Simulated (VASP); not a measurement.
# TeRh (P1) in VASP: single point with PBE

Aim: the single point of TeRh with PBE.

All numbers are computed with VASP 6.6.1; they aren't measurements. Logs are shortened: lines on timing, memory, paths and dates and some standing lists are left out, and cuts for length are marked.

### 1 The cell of the first run

The typed cell holds 8 atoms: a = 6.980 Å, b = 4.032 Å, c = 6.904 Å, α = 71.15°, β = 63.75°, γ = 89.35°.

### 2 Single point, PBE

POSCAR

```
TeRh
1.0
    6.0187610000      3.5229090000     -0.2786350000
   -1.9951190000      3.5036230000      0.0618720000
    1.7703090000      3.4751740000      5.6973580000
Rh Te
4 4
Direct
    0.0220210000      0.0007960000      0.0040780000
    0.4832260000      0.4669520000      0.0312370000
    0.2669870000      0.3228670000      0.4811120000
    0.7658970000      0.8727540000      0.4825980000
    0.9948260000      0.3631710000      0.2894090000
    0.5335530000      0.8402890000      0.2609270000
    0.4601940000      0.0623280000      0.7329440000
    0.9520830000      0.6010260000      0.7772240000
```

INCAR.step1

```
SYSTEM = TeRh
PREC = Accurate
ENCUT = 520
EDIFF = 1E-6
ISMEAR = -1
SIGMA = 0.1
LREAL = .FALSE.
LASPH = .TRUE.
NELM = 100
ALGO = Normal
ISIF = 2
LWAVE = .FALSE.
LCHARG = .TRUE.
LMAXMIX = 4
GGA = PE
NBANDS = 52
```

KPOINTS.step1

```
Automatic mesh
0
Gamma
  3 5 3
  0.5 0 0
```

INCAR.step2

```
SYSTEM = TeRh
PREC = Accurate
ENCUT = 520
EDIFF = 1E-6
ISMEAR = -5
SIGMA = 0.1
LREAL = .FALSE.
LASPH = .TRUE.
NELM = 100
ALGO = Normal
ISIF = 2
LWAVE = .FALSE.
LCHARG = .FALSE.
LMAXMIX = 4
GGA = PE
LORBIT = 11
NEDOS = 2001
ICHARG = 11
```

KPOINTS.step2

```
Automatic mesh
0
G
  5 8 5
  0 0 0
```

Potentials or basis: VASP PAW PBE potentials, release 64 (Rh_pv, Te).

Command:

```console
> cat potpaw_PBE.64/Rh_pv/POTCAR potpaw_PBE.64/Te/POTCAR > POTCAR
> cp INCAR.step1 INCAR
> cp KPOINTS.step1 KPOINTS
> mpirun -np 1 vasp_std > vasp.out
> cp INCAR.step2 INCAR
> cp KPOINTS.step2 KPOINTS
> mpirun -np 1 vasp_std > vasp.out
```

OUTCAR:

```text
SYSTEM = TeRh
   PREC = Accurate
   ENCUT = 520
   EDIFF = 1E-6
   ISMEAR = -5
   LREAL = .FALSE.
   LASPH = .TRUE.
   NELM = 100
   ISIF = 2
   GGA = PE
   LORBIT = 11
   ICHARG = 11

 ion  position               nearest neighbor table
   1  0.022  0.001  0.004-   8 2.60   5 2.63   7 2.75   5 2.75   8 2.76   4 2.84   6 3.02   3 3.03

   2  0.483  0.467  0.031-   6 2.63   6 2.64   3 2.64   7 2.67   8 2.90   5 3.02   7 3.07   4 3.22

   3  0.267  0.323  0.481-   6 2.38   7 2.61   2 2.64   5 2.73   8 2.78   6 2.98   1 3.03   8 3.13

   4  0.766  0.873  0.483-   5 2.17   7 2.38   6 2.71   8 2.81   1 2.84   5 2.89   2 3.22   7 3.39

   5  0.995  0.363  0.289-   4 2.17   1 2.63   3 2.73   1 2.75   4 2.89   2 3.02   8 3.50   7 3.52
                             8 3.65   8 3.68
   6  0.534  0.840  0.261-   3 2.38   2 2.63   2 2.64   4 2.71   3 2.98   1 3.02   7 3.48   7 3.56

   7  0.460  0.062  0.733-   4 2.38   3 2.61   2 2.67   1 2.75   2 3.07   4 3.39   6 3.48   5 3.52
                             6 3.56
   8  0.952  0.601  0.777-   1 2.60   1 2.76   3 2.78   4 2.81   2 2.90   3 3.13   5 3.50   5 3.65
                             5 3.68

  LATTYP: Found a triclinic cell.
 ALAT       =     7.2571675229
 B/A-ratio  =     0.9617446715
 C/A-ratio  =     0.5556344233
 COS(alpha) =     0.0112834978
 COS(beta)  =     0.2590627555
 COS(gamma) =     0.5472918213

  Lattice vectors:

 A1 = (  -2.2533330000,  -3.5513580000,   5.9141210000)
 A2 = (  -6.0187610000,  -3.5229090000,   0.2786350000)
 A3 = (   1.9951190000,  -3.5036230000,  -0.0618720000)

Analysis of symmetry for initial positions (statically):
=====================================================================
 Subroutine PRICEL returns:
 Original cell was already a primitive cell.

 Routine SETGRP: Setting up the symmetry group for a
 triclinic supercell.

 Subroutine GETGRP returns: Found  1 space group operations
 (whereof  1 operations were pure point group operations)
 out of a pool of  2 trial point group operations.

The static configuration has the point symmetry C_1 .

Analysis of symmetry for dynamics (positions and initial velocities):
=====================================================================
 Subroutine PRICEL returns:
 Original cell was already a primitive cell.

 Routine SETGRP: Setting up the symmetry group for a
 triclinic supercell.

 Subroutine GETGRP returns: Found  1 space group operations
 (whereof  1 operations were pure point group operations)
 out of a pool of  2 trial point group operations.

The dynamic configuration has the point symmetry C_1 .

 Subroutine INISYM returns: Found  1 space group operations
 (whereof  1 operations are pure point group operations),
 and found     1 'primitive' translations

----------------------------------------------------------------------------------------

                                     Primitive cell

  volume of cell :     162.9393

  direct lattice vectors                    reciprocal lattice vectors
     6.018761000  3.522909000 -0.278635000     0.121188555  0.070433834 -0.080618248
    -1.995119000  3.503623000  0.061872000    -0.129125255  0.213480147 -0.090092470
     1.770309000  3.475174000  5.697358000     0.007329118  0.001126292  0.172555619

  length of vectors
     6.979542196  4.032332091  6.904398342     0.161700008  0.265261678  0.172714869

  position of ions in fractional coordinates (direct lattice)
     0.022021000  0.000796000  0.004078000
     0.483226000  0.466952000  0.031237000
     0.266987000  0.322867000  0.481112000
     0.765897000  0.872754000  0.482598000
     0.994826000  0.363171000  0.289409000
     0.533553000  0.840289000  0.260927000
     0.460194000  0.062328000  0.732944000
     0.952083000  0.601026000  0.777224000

  ion indices of the primitive-cell ions
   primitive index   ion index
                 1           1
                 2           2
                 3           3
                 4           4
                 5           5
                 6           6
                 7           7
                 8           8

----------------------------------------------------------------------------------------

 KPOINTS: Automatic mesh

Automatic generation of k-mesh.
 Grid dimensions read from file:
 generate k-points for:    5    8    5

 Generating k-lattice:

  Cartesian coordinates                     Fractional coordinates (reciprocal lattice)
     0.024237711  0.014086767 -0.016123650     0.200000000 -0.000000000  0.000000000
    -0.016140657  0.026685018 -0.011261559     0.000000000  0.125000000  0.000000000
     0.001465824  0.000225258  0.034511124    -0.000000000  0.000000000  0.200000000

  Length of vectors
     0.032340002  0.033157710  0.034542974

  Shift w.r.t. Gamma in fractional coordinates (k-lattice)
     0.000000000  0.000000000  0.000000000

 TETIRR: Found    598 inequivalent tetrahedra from     1200

 Subroutine IBZKPT returns following result:
 ===========================================

 Found    101 irreducible k-points:

 Following reciprocal coordinates:
            Coordinates               Weight
  0.000000  0.000000  0.000000      1.000000
  0.200000  0.000000 -0.000000      2.000000
  0.400000  0.000000 -0.000000      2.000000
 -0.000000  0.125000 -0.000000      2.000000
  0.200000  0.125000 -0.000000      2.000000
  0.400000  0.125000  0.000000      2.000000
[... 16 lines left out ...]
  0.200000  0.000000  0.200000      2.000000
  0.400000  0.000000  0.200000      2.000000
 [... further k-points ...]
   k-points           NKPTS =    101   k-points in BZ     NKDIM =    101   number of bands    NBANDS=     50
   number of dos      NEDOS =   2001   number of ions     NIONS =      8
   total plane-waves  NPLWV =  87480
   dimension x,y,z NGX =    54 NGY =   30 NGZ =   54
   dimension x,y,z NGXF=   108 NGYF=   60 NGZF=  108
   ions per type =               4   4
   NGX,Y,Z   is equivalent  to a cutoff of  12.86, 12.37, 13.00 a.u.
   NGXF,Y,Z  is equivalent  to a cutoff of  25.72, 24.74, 26.00 a.u.
 SYSTEM =  TeRh
   PREC   = accura    normal or accurate (medium, high low for compatibility)
   ISTART =      0    job   : 0-new  1-cont  2-samecut
   ICHARG =     11    charge: 1-file 2-atom 10-const
   ISPIN  =      1    spin polarized calculation?
   LNONCOLLINEAR =      F non collinear calculations
   LSORBIT =      F    spin-orbit coupling
   LASPH  =      T    aspherical Exc in radial PAW
   ENCUT  =  520.0 eV  38.22 Ry    6.18 a.u.  12.98  7.50 12.84*2*pi/ulx,y,z
   NELM   =    100;   NELMIN=  2; NELMDL=  0     # of ELM steps
   EDIFF  = 0.1E-05   stopping-criterion for ELM
   LREAL  =      F    real-space projection
   EDIFFG = 0.1E-04   stopping-criterion for IOM
   NSW    =      0    number of steps for IOM
   IBRION =     -1    ionic relax: 0-MD 1-quasi-New 2-CG
   NFREE  =      0    steps in history (QN), initial steepest desc. (CG)
   ISIF   =      2    stress and relaxation
   ISYM   =      2    0-nonsym 1-usesym 2-fastsym
   POTIM  = 0.5000    time-step for ionic-motion
   TEBEG  =    0.0;   TEEND  =   0.0 temperature during run
   PSTRESS=    0.0 pullay stress
   NELECT =      84.0000    total number of electrons
   NUPDOWN=      -1.0000    fix difference up-down
   EMIN   =  10.00;   EMAX   =-10.00  energy-range for DOS
   EFERMI =   0.00;   METHOD = LEGACY
   ISMEAR =    -5;   SIGMA  =   0.10  broadening in eV -4-tet -1-fermi 0-gaus
   EFERMI_NEDOS =   21; number of points for ismear=-14 and -15
   IALGO  =     38    algorithm
   IMIX   =      4    mixing-type and parameters
     AMIX     =   0.40;   BMIX     =  1.00
     AMIX_MAG =   1.60;   BMIX_MAG =  1.00
  volume/ion in A,a.u.               =      20.37       137.45
  Fermi-wavevector in a.u.,A,eV,Ry     =   1.312681  2.480608 23.444638  1.723132
  Thomas-Fermi vector in A             =   2.443057
   LORBIT       =     11    0 simple, 1 ext, 2 COOP (PROOUT), +10 PAW based schemes
   GGA     = PE    functional components
   LHFCALC =     F    Hartree Fock is set to
   AEXX    =    0.0000 exact exchange contribution
   IVDW    =     0    specifies the selected vdW correction
   LEPSILON=     F    determine dielectric tensor
   LRPA    =     F    only Hartree local field effects (RPA)
 non-spin polarized calculation
 Fermi weights with tetrahedron method with Bloechl corrections
  energy-cutoff  :      520.00
  volume of cell :      162.94
 maximum number of plane-waves:      4412
 NGX is ok and might be reduce to    54

 number of electron      84.0000002 magnetization

 Free energy of the ion-electron system (eV)
  ---------------------------------------------------
  ext. energy  EPLUGINS =         0.00000000
  ---------------------------------------------------
  free energy    TOTEN  =       -41.23993954 eV

  energy without entropy =      -41.23993954  energy(sigma->0) =      -41.23993954

 E-fermi :   9.8453     XC(G=0): -11.4216

 val. band max:        9.8640451636   @ k =   0.2000   0.0000  -0.0000
 cond. band min:       9.7768962763   @ k =   0.4000   0.2500   0.2000
 fundamental gap:     -0.0871488873
 Fermi energy:         9.8453306591

 k-point     1 :       0.0000    0.0000    0.0000
  band No.  band energies     occupation
      1     -36.9832      2.00000
      2     -36.7151      2.00000
      3     -36.5702      2.00000
      4     -36.5136      2.00000
      5     -36.4494      2.00000
      6     -36.3774      2.00000
[... 42 lines left out ...]
     49      13.3697      0.00000
     50      13.3951      0.00000

 k-point     2 :       0.2000    0.0000   -0.0000
  band No.  band energies     occupation
      1     -36.9832      2.00000
      2     -36.7151      2.00000
      3     -36.5700      2.00000
      4     -36.5140      2.00000
      5     -36.4496      2.00000
      6     -36.3770      2.00000
[... 42 lines left out ...]
     49      13.4798      0.00000
     50      13.9179      0.00000

 k-point     3 :       0.4000    0.0000   -0.0000
  band No.  band energies     occupation
      1     -36.9832      2.00000
      2     -36.7151      2.00000
      3     -36.5696      2.00000
      4     -36.5147      2.00000
      5     -36.4499      2.00000
      6     -36.3765      2.00000
[... 42 lines left out ...]
     49      13.6922      0.00000
     50      14.1694      0.00000

 k-point     4 :      -0.0000    0.1250   -0.0000
  band No.  band energies     occupation
      1     -36.9834      2.00000
      2     -36.7157      2.00000
      3     -36.5700      2.00000
      4     -36.5137      2.00000
      5     -36.4495      2.00000
      6     -36.3775      2.00000
[... 999 lines left out ...]
 k-point    23 :       0.2000    0.0000    0.2000
  band No.  band energies     occupation
      1     -36.9832      2.00000
      2     -36.7151      2.00000
      3     -36.5700      2.00000
      4     -36.5139      2.00000
      5     -36.4495      2.00000
      6     -36.3771      2.00000
[... 42 lines left out ...]
     49      13.2271      0.00000
     50      14.1612      0.00000

 k-point    24 :       0.4000    0.0000    0.2000
  band No.  band energies     occupation
      1     -36.9832      2.00000
      2     -36.7151      2.00000
      3     -36.5699      2.00000
      4     -36.5139      2.00000
      5     -36.4493      2.00000
      6     -36.3774      2.00000
[... 42 lines left out ...]
     49      13.7110      0.00000
     50      14.3392      0.00000

 [... further k-points ...]

------------------------ aborting loop because EDIFF is reached ----------------------------------------

  FORCE on cell =-STRESS in cart. coord.  units (eV):
  Direction    XX          YY          ZZ          XY          YZ          ZX
  --------------------------------------------------------------------------------------
  -------------------------------------------------------------------------------------
  Total        6.8901003     16.8142820      9.2731500     -1.5090279     -9.3488062     -0.2655421
  in kB       67.7501516    165.3343370     91.1826095    -14.8382265    -91.9265347     -2.6110678
  external PRESSURE =     108.0890327 kB  Pullay stress =       0.0000000 kB

 VOLUME and BASIS-vectors are now :
 -----------------------------------------------------------------------------
  energy-cutoff  :      520.00
  volume of cell :      162.94
      direct lattice vectors                 reciprocal lattice vectors
     6.018761000  3.522909000 -0.278635000     0.121188555  0.070433834 -0.080618248
    -1.995119000  3.503623000  0.061872000    -0.129125255  0.213480147 -0.090092470
     1.770309000  3.475174000  5.697358000     0.007329118  0.001126292  0.172555619

 POSITION                                       TOTAL-FORCE (eV/Angst)
 -----------------------------------------------------------------------------------
      0.13817      0.09454      0.01715         0.231538     -0.580086     -0.164527
      2.03210      3.44694      0.07222         0.238751     -0.817411     -1.505770
      1.81449      3.74372      2.68665        -0.748126     -2.083696      2.209772
      3.72285      7.43310      2.59013         1.726811     -6.919313      2.778332
      5.77539      5.78284      1.39414         1.170192      6.689329     -4.145221
      1.99677      5.73048      1.38992        -0.294248      1.920685     -1.469000
      3.94298      4.38670      4.05147        -1.788843      1.565385      2.549719
      5.90717      8.16086      4.20003        -0.536075      0.225108     -0.253304
 -----------------------------------------------------------------------------------
    total drift:                               -0.001409     -0.000538     -0.008516

  FREE ENERGIE OF THE ION-ELECTRON SYSTEM (eV)
  ---------------------------------------------------
  free  energy   TOTEN  =       -41.2399395406 eV

  energy  without entropy=      -41.2399395406  energy(sigma->0) =      -41.23993954

 total charge

# of ion       s       p       d       tot
------------------------------------------
    1        0.309   6.209   7.343  13.862
    2        0.311   6.191   7.333  13.835
    3        0.347   6.236   7.376  13.958
    4        0.394   6.293   7.530  14.217
    5        1.369   1.940   0.166   3.475
    6        1.378   1.869   0.136   3.382
    7        1.366   1.918   0.119   3.402
    8        1.379   1.846   0.088   3.313
--------------------------------------------------
tot          6.853  32.501  30.091  69.445
```

Run time: 7.5 min. Hardware: 1 thread of Intel Xeon 6975P-C (Granite Rapids), shared host; peak memory 0.7 GiB.

What came out:

| Item | Value |
| --- | --- |
| Valence electrons inside the program's atomic spheres | Rh 13.86, 13.84, 13.96, 14.22; Te 3.48, 3.38, 3.40, 3.31 |

Levels at points of the mesh, in eV from the Fermi level:
| k point | band 40 | band 41 | band 42 | band 43 | band 44 | band 45 |
| --- | --- | --- | --- | --- | --- | --- |
| (0.00, 0.00, 0.00) | -0.27 | 0.17 | 0.28 | 0.62 | 0.99 | 1.32 |
| (0.00, 0.50, 0.00) | -1.11 | -0.92 | -0.67 | 0.04 | 0.16 | 0.81 |

Caveat: the k points lie up to 0.36 Å⁻¹ apart; spin-orbit coupling is left out, which moves the levels of the heavy elements.
